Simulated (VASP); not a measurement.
VASP ran on this input.

File POSCAR:
```
HgS
1
    0.0000000000     2.9439770387     2.9439770387
    3.0028565795     0.0000000000     2.9439770387
    3.0028565795     2.9439770387     0.0000000000
Hg S
1 1
Direct
  0.0000000000   0.0000000000   0.0000000000
  0.2500000000   0.2500000000   0.2500000000
```

KPOINTS:
```
Regular mesh
0
G
 10 10 10
```

INCAR:
```
PREC=Accurate
ISMEAR=1   ! Methfessel-Paxton
LCHARG=.FALSE.
LASPH=.TRUE.   ! aspherical one-centre terms
ISIF=2   ! forces and stress, cell fixed
LWAVE=.FALSE.
LREAL=.FALSE.   ! projection in real space or not
GGA=PS   ! PBEsol
ALGO=Normal
ENCUT=480
LMAXMIX=6   ! l cut-off of mixed one-centre charges
NELM=100
SYSTEM=HgS
EDIFF=1E-7   ! SCF stop (eV)
SIGMA=0.1
```

POTCAR, in this order: Hg S (PBE.64 set). Program: vasp_std.

Write an equivalent input for Quantum ESPRESSO's pw.x.

One equivalent input (not run):
```
&CONTROL
  calculation = 'scf'
  pseudo_dir = './pseudo'
  outdir = './out'
  tprnfor = .true.
  tstress = .true.
/
&SYSTEM
  ibrav = 0
  nat = 2
  ntyp = 2
  ecutwfc = 66
  occupations = 'smearing'
  smearing = 'methfessel-paxton'
  degauss = 0.00735
  input_dft = 'pbesol'
/
&ELECTRONS
  conv_thr = 7.3e-09
  electron_maxstep = 100
/
ATOMIC_SPECIES
  Hg 200.592 Hg.upf
  S 32.060 S.upf
CELL_PARAMETERS angstrom
     0.0000000    2.9439770    2.9439770
     3.0028566    0.0000000    2.9439770
     3.0028566    2.9439770    0.0000000
ATOMIC_POSITIONS crystal
  Hg   0.0000000  0.0000000  0.0000000
  S    0.2500000  0.2500000  0.2500000
K_POINTS automatic
  10 10 10 0 0 0
```
What does not carry over: the potentials are each code's own (VASP's PAW set, PseudoDojo norm-conserving files in pw.x), so ENCUT and ecutwfc are chosen apart and not converted; conv_thr bounds pw.x's estimated SCF error, while EDIFF bounds the energy change between steps.

The compound is HgS in the zinc blende structure, metacinnabar; cinnabar is the stable form. This cell was strained or had an atom moved on purpose.
